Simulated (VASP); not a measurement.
# AlFe with optB86b-vdW: from relaxation to properties, part 3 of 7

Aim: relax AlFe, then compute properties on the relaxed cell. The start is a cell from a database of measured crystal structures.

VASP 6.6.1, plane waves and PAW; the level of theory is named at each step.

Still holding for the runs below: The k-mesh is coarse for a metal.

So far. Step 5 (Magnetic order: antiferromagnetic, q = (1/2, 1/2, 0)): The energy lies +11.9 meV an atom from the first pattern. The run ends antiferromagnetic with a largest moment of 0.95 μB, and the mesh shows no gap. Step 6 (The orders side by side): The session goes on in the lowest magnetic state found: ferromagnetic. The next one lies 11.9 meV an atom higher.

### 7. Full relaxation (optB86b-vdW)

This step: optB86b-vdW, spin-polarised from a ferromagnetic start; plane waves and PAW (Al, Fe) (VASP 6.6.1).

System of this step: AlFe. The structure is cubic, space group Pm-3m (No. 221). Conventional cell: a = 2.910 Å, b = 2.910 Å, c = 2.910 Å, α = 90.00°, β = 90.00°, γ = 90.00°. Nearest to Al lie 8 Fe at 2.52 Å. Nearest to Fe lie 8 Al at 2.52 Å. Farther neighbours are not listed.

Properties are meant for the cell that this level of theory prefers, so cell and atoms are relaxed first (ISIF = 3) until forces and stress are small; EDIFFG sets the threshold.

File INCAR:

```
SYSTEM = AlFe
PREC = Accurate
ENCUT = 400
EDIFF = 1E-06
NELM = 100
ISMEAR = 1
SIGMA = 0.2
LREAL = .FALSE.
ALGO = Normal
GGA = MK
AGGAC = 0
LUSE_VDW = .TRUE.
PARAM1 = 0.1234
PARAM2 = 1
LASPH = .TRUE.
NBANDS = 13
ISPIN = 2
MAGMOM = -0.03 0.8
LMAXMIX = 4
LORBIT = 11
LWAVE = .FALSE.
LCHARG = .FALSE.
KPAR = 4
IBRION = 2
NSW = 60
ISIF = 3
EDIFFG = -0.01
```

File POSCAR:

```
AlFe
1.0
    2.9100000000      0.0000000000      0.0000000000
    0.0000000000      2.9100000000      0.0000000000
    0.0000000000      0.0000000000      2.9100000000
Al Fe
1 1
Direct
    0.0000000000      0.0000000000      0.0000000000
    0.5000000000      0.5000000000      0.5000000000
```

File KPOINTS:

```
Automatic mesh
0
Gamma
8 8 8
0 0 0
```

Potentials, in the order of the species: Al and Fe (PBE family, release 64).

Launch:

```
mpirun -np 4 vasp_std
```

What it wrote:

```text
[banner, memory and clock lines left out]
running    4 mpi-ranks, on    1 nodes
 distrk:  each k-point on    1 cores,    4 groups
 distr:  one band on    1 cores,    1 groups

 POSCAR found type information on POSCAR AlFe
 POSCAR found :  2 types and       2 ions
 [... a notice as in an earlier step ...]

 [... a notice as in an earlier step ...]

 LDA part: xc-table for (Slater+PW92), standard interpolation
 POSCAR, INCAR and KPOINTS ok, starting setup
 FFT: planning ... GRIDC
 FFT: planning ... GRID_SOFT
 FFT: planning ... GRID
 WAVECAR not read
 entering main loop
       N       E                     dE             d eps       ncg     rms          rms(c)
DAV:   1     0.281347471260E+02    0.28135E+02   -0.37016E+03  1892   0.645E+02
DAV:   2    -0.980025917523E+01   -0.37935E+02   -0.34256E+02  1890   0.138E+02
DAV:   3    -0.108975590941E+02   -0.10973E+01   -0.10842E+01  2245   0.273E+01
DAV:   4    -0.109136516105E+02   -0.16093E-01   -0.16086E-01  2043   0.298E+00
DAV:   5    -0.109141453989E+02   -0.49379E-03   -0.49377E-03  2285   0.577E-01    0.132E+01
DAV:   6    -0.130866908370E+02   -0.21725E+01   -0.52897E+01  2090   0.909E+01    0.187E+01
DAV:   7    -0.914714386020E+01    0.39395E+01   -0.31512E+01  2085   0.586E+01    0.281E+00
DAV:   8    -0.914181088605E+01    0.53330E-02   -0.15727E-01  2113   0.325E+00    0.161E+00
DAV:   9    -0.913015490848E+01    0.11656E-01   -0.68866E-02  2100   0.256E+00    0.803E-01
DAV:  10    -0.913209524509E+01   -0.19403E-02   -0.16055E-03  2435   0.408E-01    0.316E-01
DAV:  11    -0.913224078636E+01   -0.14554E-03   -0.18236E-03  2477   0.362E-01    0.122E-01
DAV:  12    -0.913229736883E+01   -0.56582E-04   -0.12476E-04  2282   0.108E-01    0.611E-02
DAV:  13    -0.913230139832E+01   -0.40295E-05   -0.66987E-06  2060   0.250E-02    0.263E-02
DAV:  14    -0.913230211435E+01   -0.71603E-06   -0.15400E-06  1561   0.104E-02
   1 F= -.91323021E+01 E0= -.91322354E+01  d E =-.913230E+01  mag=     0.7583
 curvature:   0.00 expect dE= 0.000E+00 dE for cont linesearch  0.000E+00
 trial: gam= 0.00000 g(F)=  0.000E+00 g(S)=  0.127E+00 ort = 0.000E+00 (trialstep = 0.100E+01)
 search vector abs. value=  0.127E+00
 bond charge predicted
       N       E                     dE             d eps       ncg     rms          rms(c)
DAV:   1    -0.103537454755E+02   -0.12214E+01   -0.17179E+01  1990   0.628E+01    0.106E+01
DAV:   2    -0.111163646552E+02   -0.76262E+00   -0.28637E+01  2060   0.707E+01    0.120E+01
DAV:   3    -0.916346538916E+01    0.19529E+01   -0.14291E+01  2070   0.443E+01    0.203E+00
DAV:   4    -0.915016508039E+01    0.13300E-01   -0.78758E-02  2117   0.230E+00    0.115E+00
DAV:   5    -0.913946938035E+01    0.10696E-01   -0.28622E-02  2374   0.164E+00    0.429E-01
DAV:   6    -0.913925375211E+01    0.21563E-03   -0.74173E-04  2020   0.213E-01    0.175E-01
DAV:   7    -0.913926401187E+01   -0.10260E-04   -0.28014E-04  2193   0.180E-01    0.431E-02
DAV:   8    -0.913926676809E+01   -0.27562E-05   -0.18976E-05  2218   0.473E-02    0.247E-02
DAV:   9    -0.913926834226E+01   -0.15742E-05   -0.20551E-06  1803   0.161E-02    0.856E-03
DAV:  10    -0.913926803171E+01    0.31055E-06   -0.24199E-07   995   0.496E-03
   2 F= -.91392680E+01 E0= -.91393827E+01  d E =-.696592E-02  mag=     0.7472
 trial-energy change:   -0.006966  1 .order   -0.001614   -0.126546    0.123318
 step:   0.5384(harm=  0.5065)  dis= 0.00000  next Energy=    -9.167203 (dE=-0.349E-01)
 bond charge predicted
       N       E                     dE             d eps       ncg     rms          rms(c)
DAV:   1    -0.944067653756E+01   -0.30141E+00   -0.38880E+00  1950   0.308E+01    0.481E+00
DAV:   2    -0.968269053914E+01   -0.24201E+00   -0.82827E+00  2096   0.353E+01    0.595E+00
DAV:   3    -0.917148580521E+01    0.51120E+00   -0.25308E+00  2070   0.210E+01    0.734E-01
DAV:   4    -0.916953136883E+01    0.19544E-02   -0.10821E-02  1948   0.811E-01    0.421E-01
DAV:   5    -0.916773823276E+01    0.17931E-02   -0.18970E-03  2282   0.298E-01    0.157E-01
DAV:   6    -0.916767578972E+01    0.62443E-04   -0.22786E-04  2327   0.122E-01    0.425E-02
DAV:   7    -0.916768344181E+01   -0.76521E-05   -0.17296E-05  2349   0.292E-02    0.166E-02
DAV:   8    -0.916768523136E+01   -0.17895E-05   -0.32033E-06  1767   0.223E-02    0.572E-03
DAV:   9    -0.916768576352E+01   -0.53217E-06   -0.41199E-07   940   0.805E-03
   3 F= -.91676858E+01 E0= -.91677009E+01  d E =-.353836E-01  mag=     0.7555
 curvature:  -0.25 expect dE=-0.783E-06 dE for cont linesearch -0.783E-06
 trial: gam=-0.00493 g(F)=  0.200E-66 g(S)=  0.310E-05 ort = 0.627E-03 (trialstep = 0.908E+00)
 search vector abs. value=  0.176E-09
 reached required accuracy - stopping structural energy minimisation
```

Wall time 27 s (4 MPI ranks of AMD EPYC 9R45, shared host); peak memory 0.86 GiB; 84 s of CPU time.

Parts of OUTCAR (step 7):

```text
   k-points           NKPTS =     35   k-points in BZ     NKDIM =     35   number of bands    NBANDS=     13

   NELECT =      11.0000    total number of electrons

 E-fermi :   8.1035

 spin component 1
 k-point     1 :       0.0000    0.0000    0.0000
  band No.  band energies     occupation
    ...
      2       5.5165      1.00000
      3       5.5165      1.00000
      4       7.7325      1.01240
      5       7.7325      1.01240
      6       7.7325      1.01240
      7      14.5505      0.00000
      8      14.5505      0.00000
      9      14.5505      0.00000
     10      17.5184      0.00000
     11      17.5184      0.00000
    ...

 k-point     2 :       0.1250    0.0000    0.0000
  band No.  band energies     occupation
    ...
      2       5.4825      1.00000
      3       5.6019      1.00000
      4       7.5649      1.00047
      5       7.5649      1.00047
      6       7.7505      1.01582
      7      12.5997      0.00000
      8      14.9684      0.00000
      9      14.9684      0.00000
     10      17.4446      0.00000
     11      19.2580      0.00000
    ...

Total vdW correction in eV:      1.8766589

  Total       -0.0065502     -0.0065502     -0.0065502     -0.0000000     -0.0000000     -0.0000000
  in kB       -0.4485967     -0.4485967     -0.4485967     -0.0000000     -0.0000000     -0.0000000
  external PRESSURE =      -0.4485967 kB  Pullay stress =       0.0000000 kB

 POSITION                                       TOTAL-FORCE (eV/Angst)
 -----------------------------------------------------------------------------------
      0.00000      0.00000      0.00000         0.000000      0.000000      0.000000
      1.43001      1.43001      1.43001        -0.000000     -0.000000      0.000000
 -----------------------------------------------------------------------------------
    total drift:                               -0.000000      0.000000      0.000000

  FREE ENERGIE OF THE ION-ELECTRON SYSTEM (eV)
  ---------------------------------------------------
  free  energy   TOTEN  =        -9.1676857635 eV

  energy  without entropy=       -9.1677310358  energy(sigma->0) =       -9.16770085

Total vdW correction in eV:      1.8766726

 reached required accuracy - stopping structural energy minimisation

 magnetization (x)
# of ion       s       p       d       tot
------------------------------------------
    1       -0.008  -0.016   0.000  -0.024
    2        0.002   0.011   0.770   0.783
--------------------------------------------------
tot         -0.006  -0.005   0.770   0.759

[... 6 parts as in an earlier step ...]

[... 15 further parts left out ...]
```

CONTCAR:

```
AlFe
   1.00000000000000
     2.8600240596520714    0.0000000000000000    0.0000000000000000
    -0.0000000000000000    2.8600240596520714    0.0000000000000000
     0.0000000000000000    0.0000000000000000    2.8600240596520714
  Al              Fe
     1     1
Direct
     0.0000000000000000    0.0000000000000000    0.0000000000000000
     0.5000000000000000    0.5000000000000000    0.5000000000000000
```

The magnetic order is the lowest of the few collinear ones that converged above; longer or canted patterns were not tried. The run keeps the 48 symmetry operations of its start, so it cannot find a distortion of lower symmetry.

Step by step:

| step | energy less that of the first step (eV) | largest force (eV/Å) | pressure (GPa) | volume (Å³) |
| --- | --- | --- | --- | --- |
| 1 | 0.0000 | 0.0000 | -8.60 | 24.64 |
| 2 | -0.0070 | 0.0000 | 9.23 | 22.36 |
| 3 | -0.0354 | 0.0000 | -0.04 | 23.39 |

| conventional cell, symmetrised | before | after | change |
| --- | --- | --- | --- |
| a (Å) | 2.910 | 2.860 | -1.7 % |
| b (Å) | 2.910 | 2.860 | -1.7 % |
| c (Å) | 2.910 | 2.860 | -1.7 % |
| volume (Å³/atom) | 12.32 | 11.70 | -5.1 % |

The relaxed structure:

```xyz
2
Lattice="2.8600 0.0000 0.0000 0.0000 2.8600 0.0000 0.0000 0.0000 2.8600" Properties=species:S:1:pos:R:3 pbc="T T T"
Al    0.0000    0.0000    0.0000
Fe    1.4300    1.4300    1.4300
```

This step gave:

```yaml
electrons: 11
bands: 13
irreducible_k_points: 35
symmetry_operations: 48
free_energy_toten: -9.168 eV
fermi_energy: 8.104 eV
pressure: -0.04486 GPa
moment_of_the_cell_from_the_last_line_of_the_log: 0.7555 μB
scf_cycles_over_all_ionic_steps: 33
```

Spin moment in the PAW sphere by atom:

| atom | spin moment in the PAW sphere (μB) |
| --- | --- |
| Al1 | -0.024 |
| Fe2 | 0.783 |

It ends with forces that vanish by symmetry and a pressure of -0.04 GPa.

### 8. Second relaxation

The basis stayed that of the start cell while the cell moved. A rerun from the cell reached resets it; the error of the finite cutoff stays.

INCAR is that of step 7.

File POSCAR:

```
AlFe
1.0
    2.8600240597      0.0000000000      0.0000000000
    0.0000000000      2.8600240597      0.0000000000
    0.0000000000      0.0000000000      2.8600240597
Al Fe
1 1
Direct
    0.0000000000      0.0000000000      0.0000000000
    0.5000000000      0.5000000000      0.5000000000
```

KPOINTS is that of step 7.

Launch:

```
mpirun -np 4 vasp_std
```

What it wrote:

```text
[... set-up lines as in an earlier step ...]
 entering main loop
       N       E                     dE             d eps       ncg     rms          rms(c)
DAV:   1     0.297190869895E+02    0.29719E+02   -0.38148E+03  1892   0.662E+02
DAV:   2    -0.979925405719E+01   -0.39518E+02   -0.35658E+02  1895   0.142E+02
DAV:   3    -0.109457331298E+02   -0.11465E+01   -0.11312E+01  2175   0.284E+01
DAV:   4    -0.109624177697E+02   -0.16685E-01   -0.16679E-01  2094   0.306E+00
DAV:   5    -0.109629310522E+02   -0.51328E-03   -0.51327E-03  2299   0.605E-01    0.136E+01
DAV:   6    -0.127025733903E+02   -0.17396E+01   -0.48621E+01  2085   0.897E+01    0.171E+01
DAV:   7    -0.918568617220E+01    0.35169E+01   -0.28185E+01  2085   0.574E+01    0.268E+00
DAV:   8    -0.917060178098E+01    0.15084E-01   -0.15203E-01  2207   0.340E+00    0.163E+00
DAV:   9    -0.916052224694E+01    0.10080E-01   -0.78955E-02  2128   0.277E+00    0.977E-01
DAV:  10    -0.916457148397E+01   -0.40492E-02   -0.19045E-03  2324   0.487E-01    0.438E-01
DAV:  11    -0.916579831516E+01   -0.12268E-02   -0.15518E-03  2478   0.416E-01    0.165E-01
DAV:  12    -0.916579449704E+01    0.38181E-05   -0.63961E-05  2491   0.615E-02    0.838E-02
DAV:  13    -0.916582189969E+01   -0.27403E-04   -0.31552E-05  2445   0.649E-02    0.242E-02
DAV:  14    -0.916582268556E+01   -0.78587E-06   -0.23473E-06  1706   0.132E-02
   1 F= -.91658227E+01 E0= -.91658384E+01  d E =-.916582E+01  mag=     0.7559
 curvature:   0.00 expect dE= 0.000E+00 dE for cont linesearch  0.000E+00
 trial: gam= 0.00000 g(F)=  0.000E+00 g(S)=  0.277E-05 ort = 0.000E+00 (trialstep = 0.100E+01)
 search vector abs. value=  0.277E-05
 reached required accuracy - stopping structural energy minimisation
```

Elapsed: 10 s, on 4 MPI ranks; peak memory 0.82 GiB; 30 s of CPU time.

OUTCAR, selected parts (step 8):

```text
   ENCUT  =  400.0 eV  29.40 Ry    5.42 a.u.   4.66  4.66  4.66*2*pi/ulx,y,z

   NELECT =      11.0000    total number of electrons

 E-fermi :   8.1033

 spin component 1
 k-point     1 :       0.0000    0.0000    0.0000
  band No.  band energies     occupation
    ...
      2       5.5166      1.00000
      3       5.5166      1.00000
      4       7.7331      1.01254
      5       7.7331      1.01254
      6       7.7331      1.01254
      7      14.5507      0.00000
      8      14.5507      0.00000
      9      14.5507      0.00000
     10      17.5187      0.00000
     11      17.5187      0.00000
    ...

 k-point     2 :       0.1250    0.0000    0.0000
  band No.  band energies     occupation
    ...
      2       5.4826      1.00000
      3       5.6020      1.00000
      4       7.5654      1.00048
      5       7.5654      1.00048
      6       7.7509      1.01594
      7      12.6000      0.00000
      8      14.9686      0.00000
      9      14.9686      0.00000
     10      17.4448      0.00000
     11      19.2588      0.00000
    ...

Total vdW correction in eV:      1.8766511

  Total       -0.0061902     -0.0061902     -0.0061902     -0.0000000     -0.0000000      0.0000000
  in kB       -0.4239420     -0.4239420     -0.4239420     -0.0000000     -0.0000000      0.0000000
  external PRESSURE =      -0.4239420 kB  Pullay stress =       0.0000000 kB

 POSITION                                       TOTAL-FORCE (eV/Angst)
 -----------------------------------------------------------------------------------
      0.00000      0.00000      0.00000         0.000000      0.000000      0.000000
      1.43001      1.43001      1.43001         0.000000      0.000000      0.000000
 -----------------------------------------------------------------------------------
    total drift:                               -0.000000      0.000000      0.000000

  FREE ENERGIE OF THE ION-ELECTRON SYSTEM (eV)
  ---------------------------------------------------
  free  energy   TOTEN  =        -9.1658226856 eV

  energy  without entropy=       -9.1658699343  energy(sigma->0) =       -9.16583844

Total vdW correction in eV:      1.8766086

[... 6 parts as in an earlier step ...]

[... 17 further parts left out ...]
```

Little changed from the start: no atom moved by 0.005 Å and no cell edge by 0.1 %.

Numbers from this step:

- free energy (TOTEN): -9.166 eV
- Fermi energy: 8.103 eV
- pressure: -0.04239 GPa
- moment of the cell, from the last line of the log: 0.7559 μB
- SCF cycles over all ionic steps: 14

It ends with forces that vanish by symmetry and a pressure of -0.04 GPa. The volume moved by under 0.01 %: the run met its threshold at the first step.

[end of part 3 of 7]

[Lines on the potential files, build, host, timing and source positions are cut from VASP's logs without a mark.]

[Logs are printed without paths, hosts, clocks, repeated set-up lines and the standing remarks that a program may print on its own settings, such as how far it seeks lower states.]

[Hosts, paths, dates, database ids (printed as entryN), source tags and the programs' standing remarks are cut or masked in the printed files.]

[A measured line is paired with the nearest computed mode of its activity, which favours agreement.]

[In band tables of VASP the shares of atoms and orbitals are scaled to a sum of 1 inside the atoms' spheres.]
